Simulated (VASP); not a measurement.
Computed with PBE GGA, VASP's PBE PAW potentials (set 64) (plane waves; VASP 6.6.1).

VASP input:

File KPOINTS:
```
Automatic mesh
0
Gamma
7 7 2
0 0 0
```

### INCAR
```
SYSTEM = Te2Mo
PREC = Accurate
ENCUT = 400
EDIFF = 1E-6
NELM = 100
ALGO = Normal
LREAL = .FALSE.
LASPH = .TRUE.
ISMEAR = 0
SIGMA = 0.05
GGA = PE
LMAXMIX = 4
LWAVE = .FALSE.
LCHARG = .TRUE.
```

POSCAR:
```
Te2Mo
17.6166290
  0.2014700123   0.0000000000   0.0000000000
 -0.1007350061   0.1744781699   0.0000000000
  0.0000000000   0.0000000000   0.9999999734
Te Mo
2 1
Cartesian
 -0.0000001007   0.1163188381   0.8972624478
 -0.0000001007   0.1163188381   0.1027375257
  0.2014700123   0.0000000000   0.9999999734
```

POTCAR, in this order: Te Mo_sv (PBE.64 set). Program: vasp_std.

The resulting files:

File OUTCAR:
```
 ion  position               nearest neighbor table
   1  0.333  0.667  0.897-   3 2.73   3 2.73   3 2.73   2 3.62
   2  0.333  0.667  0.103-   3 2.73   3 2.73   3 2.73   1 3.62
   3  0.000  0.000  0.000-   1 2.73   2 2.73   1 2.73   2 2.73   1 2.73   2 2.73
  LATTYP: Found a hexagonal cell.
 ALAT       =     3.5492224611
 C/A-ratio  =     4.9635177070
 Subroutine PRICEL returns:
 Original cell was already a primitive cell.
 Subroutine GETGRP returns: Found 12 space group operations
The static configuration has the point symmetry D_3h.
The dynamic configuration has the point symmetry D_3h.
 Subroutine INISYM returns: Found 12 space group operations
 Subroutine IBZKPT returns following result:
 Found     16 irreducible k-points:

 Following reciprocal coordinates:
            Coordinates               Weight
  0.000000  0.000000  0.000000      1.000000
  0.142857  0.000000  0.000000      6.000000
  0.285714  0.000000  0.000000      6.000000
  0.428571  0.000000  0.000000      6.000000
  0.142857  0.142857  0.000000      6.000000
  0.285714  0.142857  0.000000     12.000000
  0.428571  0.142857  0.000000      6.000000
  0.285714  0.285714  0.000000      6.000000
  0.000000  0.000000  0.500000      1.000000
  0.142857  0.000000  0.500000      6.000000
  0.285714  0.000000  0.500000      6.000000
  0.428571  0.000000  0.500000      6.000000
  0.142857  0.142857  0.500000      6.000000
  0.285714  0.142857  0.500000     12.000000
  0.428571  0.142857  0.500000      6.000000
  0.285714  0.285714  0.500000      6.000000
   k-points           NKPTS =     16   k-points in BZ     NKDIM =     16   number of bands    NBANDS=     17
   number of dos      NEDOS =    301   number of ions     NIONS =      3
   total plane-waves  NPLWV =  69120
   dimension x,y,z NGX =    24 NGY =   24 NGZ =  120
   dimension x,y,z NGXF=    48 NGYF=   48 NGZF=  240
   ions per type =               2   1
...
```

### OSZICAR
```
       N       E                     dE             d eps       ncg     rms          rms(c)
DAV:   1     0.117158638651E+03    0.11716E+03   -0.10566E+04   776   0.101E+03
DAV:   2    -0.113748347331E+02   -0.12853E+03   -0.12667E+03   750   0.224E+02
DAV:   3    -0.185460129301E+02   -0.71712E+01   -0.71428E+01   772   0.456E+01
DAV:   4    -0.187027569399E+02   -0.15674E+00   -0.15652E+00   806   0.691E+00
DAV:   5    -0.187042525154E+02   -0.14956E-02   -0.14940E-02   757   0.713E-01    0.147E+01
DAV:   6    -0.183251489745E+02    0.37910E+00   -0.53853E+00   588   0.140E+01    0.622E+00
DAV:   7    -0.182854270831E+02    0.39722E-01   -0.54972E+00   566   0.117E+01    0.458E+00
DAV:   8    -0.180269278620E+02    0.25850E+00   -0.12598E+00   584   0.627E+00    0.154E+00
DAV:   9    -0.180286125864E+02   -0.16847E-02   -0.12638E-01   663   0.201E+00    0.743E-01
DAV:  10    -0.180227572372E+02    0.58553E-02   -0.28665E-02   611   0.103E+00    0.217E-01
DAV:  11    -0.180224358933E+02    0.32134E-03   -0.14709E-03   718   0.250E-01    0.804E-02
DAV:  12    -0.180224077819E+02    0.28111E-04   -0.12273E-04   718   0.608E-02    0.449E-02
DAV:  13    -0.180222502503E+02    0.15753E-03   -0.48329E-04   670   0.108E-01    0.358E-02
DAV:  14    -0.180222742240E+02   -0.23974E-04   -0.28168E-05   681   0.229E-02    0.239E-02
DAV:  15    -0.180222895641E+02   -0.15340E-04   -0.29933E-05   585   0.287E-02    0.495E-03
DAV:  16    -0.180223245931E+02   -0.35029E-04   -0.75677E-06   674   0.112E-02    0.622E-03
DAV:  17    -0.180223810666E+02   -0.56474E-04   -0.28633E-06   585   0.592E-03    0.220E-03
DAV:  18    -0.180224168344E+02   -0.35768E-04   -0.17811E-06   494   0.599E-03    0.257E-03
DAV:  19    -0.180224314403E+02   -0.14606E-04   -0.88893E-07   517   0.309E-03    0.783E-04
DAV:  20    -0.180224325937E+02   -0.11534E-05   -0.37691E-08   308   0.849E-04    0.328E-04
DAV:  21    -0.180224337746E+02   -0.11809E-05   -0.61515E-08   352   0.667E-04    0.136E-04
DAV:  22    -0.180224338388E+02   -0.64217E-07   -0.43325E-09   272   0.314E-04
   1 F= -.18022434E+02 E0= -.18022434E+02  d E =-.415050E-31
```

**OUTCAR**
```
------------------------ aborting loop because EDIFF is reached ----------------------------------------
  FORCE on cell =-STRESS in cart. coord.  units (eV):
  Direction    XX          YY          ZZ          XY          YZ          ZX
  --------------------------------------------------------------------------------------
  Total        0.0183582      0.0183582     -0.0499996      0.0000000      0.0000000      0.0000000
  in kB        0.1530453      0.1530453     -0.4168285      0.0000000      0.0000000      0.0000000
  external PRESSURE =      -0.0369126 kB  Pullay stress =       0.0000000 kB
  volume of cell :      192.19
      direct lattice vectors                 reciprocal lattice vectors
     3.549222461  0.000000000  0.000000000     0.281751852  0.162669488  0.000000000
    -1.774611230  3.073717188  0.000000000     0.000000000  0.325338975  0.000000000
     0.000000000  0.000000000 17.616628532     0.000000000  0.000000000  0.056764551
 POSITION                                       TOTAL-FORCE (eV/Angst)
 -----------------------------------------------------------------------------------
     -0.00000      2.04915     15.80674         0.000000      0.000000     -0.016324
     -0.00000      2.04915      1.80989         0.000000     -0.000000      0.016324
      0.00000      0.00000      0.00000        -0.000000     -0.000000      0.000000
 -----------------------------------------------------------------------------------
    total drift:                                0.000926     -0.000528      0.000000
  FREE ENERGIE OF THE ION-ELECTRON SYSTEM (eV)
  ---------------------------------------------------
  free  energy   TOTEN  =       -18.0224338388 eV

  energy  without entropy=      -18.0224338388  energy(sigma->0) =      -18.02243384
```
(Selected blocks of OUTCAR.)

The cell holds a wide vacuum, so values per volume refer to the whole cell.

The cell is a sheet with vacuum, built from a database entry that may be metastable or hypothetical.
